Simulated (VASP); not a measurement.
VASP runs on C (diamond) share one base input (PBE GGA, plane waves, VASP's PBE PAW potentials (set 64)) and change the settings named in each case.

**INCAR**
```
SYSTEM=C
PREC=Accurate; ENCUT=520; LREAL=.FALSE.
LASPH=.TRUE.
EDIFF=1E-6; NELM=100; ALGO=Normal
ISMEAR=0; SIGMA=0.05
GGA=PE
ISIF=2
LWAVE=.FALSE.; LCHARG=.FALSE.
```

KPOINTS:
```
Automatic mesh
0
Gamma
12 12 12
0 0 0
```

POSCAR:
```
C
1
    0.0000000000     1.7402750000     1.7798260000
    1.7408840000     0.0000000000     1.7798260000
    1.7408840000     1.7402750000     0.0000000000
C
2
Direct
  0.0000000000   0.0000000000   0.0000000000
  0.2320380000   0.2679620000   0.2679620000
```

POTCAR, in this order: C (PBE.64 set). Program: vasp_std.

```json
[
 {"change": "base run", "pressure (GPa)": "28.58", "electronic steps": "11"},
 {"change": "EDIFF = 1E-2", "pressure (GPa)": "28.01", "electronic steps": "8"},
 {"change": "EDIFF = 1E-3", "pressure (GPa)": "28.59", "electronic steps": "9"},
 {"change": "EDIFF = 1E-4", "pressure (GPa)": "28.64", "electronic steps": "9"},
 {"change": "EDIFF = 1E-5", "pressure (GPa)": "28.58", "electronic steps": "11"},
 {"change": "EDIFF = 1E-8", "pressure (GPa)": "28.58", "electronic steps": "13"}
]
```

At EDIFF = 1E-2 the pressure is not yet converged; its offset from the base run is an error of the loose electronic threshold.

Left out are runs that ran out of time, are held back, or changed the cell or the kind of run, fixed moments of cells without a moment, rows past the twelfth, gaps on odd meshes, pressures of charged cells and columns that move by less than the noise.

The compound is C in the diamond structure. The cell was not relaxed at this level, it is distorted from the ideal structure.
